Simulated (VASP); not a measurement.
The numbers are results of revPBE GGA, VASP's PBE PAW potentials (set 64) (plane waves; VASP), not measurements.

A VASP calculation is set up with these files.

**INCAR**
```
SYSTEM = SnS2
PREC = Accurate; ENCUT = 520; LREAL = F
LASPH = T
EDIFF = 1E-6; NELM = 100; ALGO = Normal
LMAXMIX = 4
ISMEAR = 0; SIGMA = 0.05
GGA = RE
IBRION = 2; NSW = 60; ISIF = 3
EDIFFG = -0.02
LWAVE = F; LCHARG = F
```

File KPOINTS:
```
kpoints
0
gamma
 6 6 3
```

**POSCAR**
```
SnS2
1
    1.8647953850    -3.2299206441     0.0000000000
    1.8647953850     3.2299206441    -0.0000000000
   -0.0000000000     0.0000000000     7.8424273154
Sn S
1 2
Direct
  1.0000000000   1.0000000000   0.0000000000
  0.3333330000   0.6666670000   0.1886712730
  0.6666670000   0.3333330000   0.8113287270
```

POTCAR, in this order: Sn_d S (PBE.64 set). Program: vasp_std.

Without a dispersion term in the relaxation, distances and binding between the weakly bound layers, chains or molecules are unreliable, and so is what depends on them.

Problem. Predict the energy per atom (σ→0).

Solution. 
The energy per atom (σ→0) is -4.145 eV/atom.

File OSZICAR:
```
...
DAV:   8    -0.124344243762E+02   -0.18767E-03   -0.33956E-02   799   0.198E+00    0.601E-01
DAV:   9    -0.124352907711E+02   -0.86639E-03   -0.31365E-03   719   0.471E-01    0.159E-01
DAV:  10    -0.124353097331E+02   -0.18962E-04   -0.37208E-04   907   0.173E-01    0.890E-02
DAV:  11    -0.124354208003E+02   -0.11107E-03   -0.21687E-04   733   0.958E-02    0.290E-02
DAV:  12    -0.124354192389E+02    0.15613E-05   -0.56555E-06   806   0.184E-02    0.238E-02
DAV:  13    -0.124354221179E+02   -0.28790E-05   -0.11101E-05   740   0.242E-02    0.597E-03
DAV:  14    -0.124354221220E+02   -0.41209E-08   -0.32240E-07   540   0.422E-03
   1 F= -.12435422E+02 E0= -.12435422E+02  d E =-.124354E+02
```

The compound is SnS2 in the 1T layered structure. It was relaxed first from a generated guess cell with c = 5.9 Å, which changed the volume by +39 %, mostly by widening the gap between the layers (c = 7.84 Å), as no dispersion term holds them together. The start is the result of an earlier pass.
